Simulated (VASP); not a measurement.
The run uses PBE GGA with VASP's PBE PAW potentials (set 64) and plane waves.

The input files of a VASP run:

### POSCAR
```
C108NSi107
1.0
 13.1374971534   0.0000000000   0.0000000000
  0.0000000000  13.1374971534   0.0000000000
  0.0000000000   0.0000000000  13.1374971534
Si C N
107 108 1
direct
  0.6666670000   0.0000000000   0.0000000000
  0.8333330000   0.1666670000   0.0000000000
  0.8333330000   0.0000000000   0.1666670000
  0.3333330000   0.0000000000   0.0000000000
  0.5000000000   0.1666670000   0.0000000000
  0.6666670000   0.3333330000   0.0000000000
  0.8333330000   0.5000000000   0.0000000000
  0.5000000000   0.0000000000   0.1666670000
  0.6666670000   0.1666670000   0.1666670000
  0.8333330000   0.3333330000   0.1666670000
  0.6666670000   0.0000000000   0.3333330000
  0.8333330000   0.1666670000   0.3333330000
  0.8333330000   0.0000000000   0.5000000000
  0.0000000000   0.0000000000   0.0000000000
  0.1666670000   0.1666670000   0.0000000000
  0.3333330000   0.3333330000   0.0000000000
  0.5000000000   0.5000000000   0.0000000000
  0.6666670000   0.6666670000   0.0000000000
  0.8333330000   0.8333330000   0.0000000000
  0.1666670000   0.0000000000   0.1666670000
  0.3333330000   0.1666670000   0.1666670000
  0.4962990000   0.3336640000   0.1631030000
  0.6662180000   0.4982600000   0.1701050000
  0.8333330000   0.6666670000   0.1666670000
  0.3333330000   0.0000000000   0.3333330000
  0.5000000000   0.1666670000   0.3333330000
  0.6688590000   0.3347720000   0.3321100000
  0.8333330000   0.5000000000   0.3333330000
  0.5000000000   0.0000000000   0.5000000000
  0.6666670000   0.1666670000   0.5000000000
  0.8333330000   0.3333330000   0.5000000000
  0.6666670000   0.0000000000   0.6666670000
  0.8333330000   0.1666670000   0.6666670000
  0.8333330000   0.0000000000   0.8333330000
  0.0000000000   0.3333330000   0.0000000000
  0.1666670000   0.5000000000   0.0000000000
  0.3333330000   0.6666670000   0.0000000000
  0.5000000000   0.8333330000   0.0000000000
  0.0000000000   0.1666670000   0.1666670000
  0.1666670000   0.3333330000   0.1666670000
  0.3325980000   0.5005150000   0.1677070000
  0.5037170000   0.6636430000   0.1660750000
  0.6666670000   0.8333330000   0.1666670000
  0.0000000000   0.0000000000   0.3333330000
  0.1666670000   0.1666670000   0.3333330000
  0.3300330000   0.3322270000   0.3347560000
  0.6677280000   0.6661170000   0.3333780000
  0.8333330000   0.8333330000   0.3333330000
  0.1666670000   0.0000000000   0.5000000000
  0.3333330000   0.1666670000   0.5000000000
  0.4992380000   0.3338780000   0.4970910000
  0.6682510000   0.5001140000   0.4963850000
  0.8333330000   0.6666670000   0.5000000000
  0.3333330000   0.0000000000   0.6666670000
  0.5000000000   0.1666670000   0.6666670000
  0.6666670000   0.3333330000   0.6666670000
  0.8333330000   0.5000000000   0.6666670000
  0.5000000000   0.0000000000   0.8333330000
  0.6666670000   0.1666670000   0.8333330000
  0.8333330000   0.3333330000   0.8333330000
  0.0000000000   0.6666670000   0.0000000000
  0.1666670000   0.8333330000   0.0000000000
  0.0000000000   0.5000000000   0.1666670000
  0.1666670000   0.6666670000   0.1666670000
  0.3333330000   0.8333330000   0.1666670000
  0.0000000000   0.3333330000   0.3333330000
  0.1666670000   0.5000000000   0.3333330000
  0.3344920000   0.6692210000   0.3338800000
  0.5000000000   0.8333330000   0.3333330000
  0.0000000000   0.1666670000   0.5000000000
  0.1666670000   0.3333330000   0.5000000000
  0.3368790000   0.5025630000   0.4979540000
  0.4982180000   0.6677510000   0.5015840000
  0.6666670000   0.8333330000   0.5000000000
  0.0000000000   0.0000000000   0.6666670000
  0.1666670000   0.1666670000   0.6666670000
  0.3333330000   0.3333330000   0.6666670000
  0.5000000000   0.5000000000   0.6666670000
  0.6666670000   0.6666670000   0.6666670000
  0.8333330000   0.8333330000   0.6666670000
  0.1666670000   0.0000000000   0.8333330000
  0.3333330000   0.1666670000   0.8333330000
  0.5000000000   0.3333330000   0.8333330000
  0.6666670000   0.5000000000   0.8333330000
  0.8333330000   0.6666670000   0.8333330000
  0.0000000000   0.8333330000   0.1666670000
  0.0000000000   0.6666670000   0.3333330000
  0.1666670000   0.8333330000   0.3333330000
  0.0000000000   0.5000000000   0.5000000000
  0.1666670000   0.6666670000   0.5000000000
  0.3333330000   0.8333330000   0.5000000000
  0.0000000000   0.3333330000   0.6666670000
  0.1666670000   0.5000000000   0.6666670000
  0.3333330000   0.6666670000   0.6666670000
  0.5000000000   0.8333330000   0.6666670000
  0.0000000000   0.1666670000   0.8333330000
  0.1666670000   0.3333330000   0.8333330000
  0.3333330000   0.5000000000   0.8333330000
  0.5000000000   0.6666670000   0.8333330000
  0.6666670000   0.8333330000   0.8333330000
  0.0000000000   0.8333330000   0.5000000000
  0.0000000000   0.6666670000   0.6666670000
  0.1666670000   0.8333330000   0.6666670000
  0.0000000000   0.5000000000   0.8333330000
  0.1666670000   0.6666670000   0.8333330000
  0.3333330000   0.8333330000   0.8333330000
  0.0000000000   0.8333330000   0.8333330000
  0.7500000000   0.0833330000   0.0833330000
  0.9166670000   0.2500000000   0.0833330000
  0.9166670000   0.0833330000   0.2500000000
  0.4166670000   0.0833330000   0.0833330000
  0.5833330000   0.2500000000   0.0833330000
  0.7500000000   0.4166670000   0.0833330000
  0.9166670000   0.5833330000   0.0833330000
  0.5833330000   0.0833330000   0.2500000000
  0.7500000000   0.2500000000   0.2500000000
  0.9166670000   0.4166670000   0.2500000000
  0.7500000000   0.0833330000   0.4166670000
  0.9166670000   0.2500000000   0.4166670000
  0.9166670000   0.0833330000   0.5833330000
  0.0833330000   0.0833330000   0.0833330000
  0.2500000000   0.2500000000   0.0833330000
  0.4166670000   0.4166670000   0.0833330000
  0.5833330000   0.5833330000   0.0833330000
  0.7500000000   0.7500000000   0.0833330000
  0.9166670000   0.9166670000   0.0833330000
  0.2500000000   0.0833330000   0.2500000000
  0.4166670000   0.2500000000   0.2500000000
  0.5845370000   0.4169340000   0.2512730000
  0.7500000000   0.5833330000   0.2500000000
  0.9166670000   0.7500000000   0.2500000000
  0.4166670000   0.0833330000   0.4166670000
  0.5833330000   0.2500000000   0.4166670000
  0.7500000000   0.4166670000   0.4166670000
  0.9166670000   0.5833330000   0.4166670000
  0.5833330000   0.0833330000   0.5833330000
  0.7500000000   0.2500000000   0.5833330000
  0.9166670000   0.4166670000   0.5833330000
  0.7500000000   0.0833330000   0.7500000000
  0.9166670000   0.2500000000   0.7500000000
  0.9166670000   0.0833330000   0.9166670000
  0.0833330000   0.4166670000   0.0833330000
  0.2500000000   0.5833330000   0.0833330000
  0.4166670000   0.7500000000   0.0833330000
  0.5833330000   0.9166670000   0.0833330000
  0.0833330000   0.2500000000   0.2500000000
  0.2500000000   0.4166670000   0.2500000000
  0.4138600000   0.5801430000   0.2473740000
  0.5833330000   0.7500000000   0.2500000000
  0.7500000000   0.9166670000   0.2500000000
  0.0833330000   0.0833330000   0.4166670000
  0.2500000000   0.2500000000   0.4166670000
  0.4147180000   0.4156270000   0.4172580000
  0.5858870000   0.5827700000   0.4142980000
  0.7500000000   0.7500000000   0.4166670000
  0.9166670000   0.9166670000   0.4166670000
  0.2500000000   0.0833330000   0.5833330000
  0.4166670000   0.2500000000   0.5833330000
  0.5833330000   0.4166670000   0.5833330000
  0.7500000000   0.5833330000   0.5833330000
  0.9166670000   0.7500000000   0.5833330000
  0.4166670000   0.0833330000   0.7500000000
  0.5833330000   0.2500000000   0.7500000000
  0.7500000000   0.4166670000   0.7500000000
  0.9166670000   0.5833330000   0.7500000000
  0.5833330000   0.0833330000   0.9166670000
  0.7500000000   0.2500000000   0.9166670000
  0.9166670000   0.4166670000   0.9166670000
  0.0833330000   0.7500000000   0.0833330000
  0.2500000000   0.9166670000   0.0833330000
  0.0833330000   0.5833330000   0.2500000000
  0.2500000000   0.7500000000   0.2500000000
  0.4166670000   0.9166670000   0.2500000000
  0.0833330000   0.4166670000   0.4166670000
  0.2500000000   0.5833330000   0.4166670000
  0.4166670000   0.7500000000   0.4166670000
  0.5833330000   0.9166670000   0.4166670000
  0.0833330000   0.2500000000   0.5833330000
  0.2500000000   0.4166670000   0.5833330000
  0.4166670000   0.5833330000   0.5833330000
  0.5833330000   0.7500000000   0.5833330000
  0.7500000000   0.9166670000   0.5833330000
  0.0833330000   0.0833330000   0.7500000000
  0.2500000000   0.2500000000   0.7500000000
  0.4166670000   0.4166670000   0.7500000000
  0.5833330000   0.5833330000   0.7500000000
  0.7500000000   0.7500000000   0.7500000000
  0.9166670000   0.9166670000   0.7500000000
  0.2500000000   0.0833330000   0.9166670000
  0.4166670000   0.2500000000   0.9166670000
  0.5833330000   0.4166670000   0.9166670000
  0.7500000000   0.5833330000   0.9166670000
  0.9166670000   0.7500000000   0.9166670000
  0.0833330000   0.9166670000   0.2500000000
  0.0833330000   0.7500000000   0.4166670000
  0.2500000000   0.9166670000   0.4166670000
  0.0833330000   0.5833330000   0.5833330000
  0.2500000000   0.7500000000   0.5833330000
  0.4166670000   0.9166670000   0.5833330000
  0.0833330000   0.4166670000   0.7500000000
  0.2500000000   0.5833330000   0.7500000000
  0.4166670000   0.7500000000   0.7500000000
  0.5833330000   0.9166670000   0.7500000000
  0.0833330000   0.2500000000   0.9166670000
  0.2500000000   0.4166670000   0.9166670000
  0.4166670000   0.5833330000   0.9166670000
  0.5833330000   0.7500000000   0.9166670000
  0.7500000000   0.9166670000   0.9166670000
  0.0833330000   0.9166670000   0.5833330000
  0.0833330000   0.7500000000   0.7500000000
  0.2500000000   0.9166670000   0.7500000000
  0.0833330000   0.5833330000   0.9166670000
  0.2500000000   0.7500000000   0.9166670000
  0.4166670000   0.9166670000   0.9166670000
  0.0833330000   0.9166670000   0.9166670000
  0.4993080000   0.5028810000   0.3360850000
```

File KPOINTS:
```
Automatic mesh
0
Gamma
1 1 1
0 0 0
```

INCAR:
```
MAGMOM = 216*0.0046
SYSTEM = C108NSi107
IBRION = 2   # conjugate gradients
ISIF = 2   # forces and stress, cell fixed
EDIFFG = -0.03   # ionic stop
NELMIN = 4
ISYM = 0
ENCUT = 400   # plane-wave cut-off (eV)
LWAVE = .True.
LASPH = .True.   # aspherical one-centre terms
GGA = PE   # PBE
LCHARG = .False.
ALGO = Fast   # Davidson, then RMM-DIIS
ISPIN = 2   # spin-polarised
PREC = Normal
EDIFF = 1E-5
NELM = 100
NSW = 50
LORBIT = 10
ISMEAR = 0
NUPDOWN = 1
SIGMA = 0.05
LREAL = Auto   # projection in real space or not
```

POTCAR, in this order: Si C N (PBE.64 set). Program: vasp_gam.

Problem. What will the output report for the largest plane-wave count and the FFT grid (NGX, NGY, NGZ)?

Solution. 
```
Quantity                                       Value
--------------------------------------  ------------
largest plane-wave count                       20578
FFT grid (NGX, NGY, NGZ)                64 × 64 × 64
```

The cell is a supercell with a defect, built from SiC (zinc blende): N_Si.
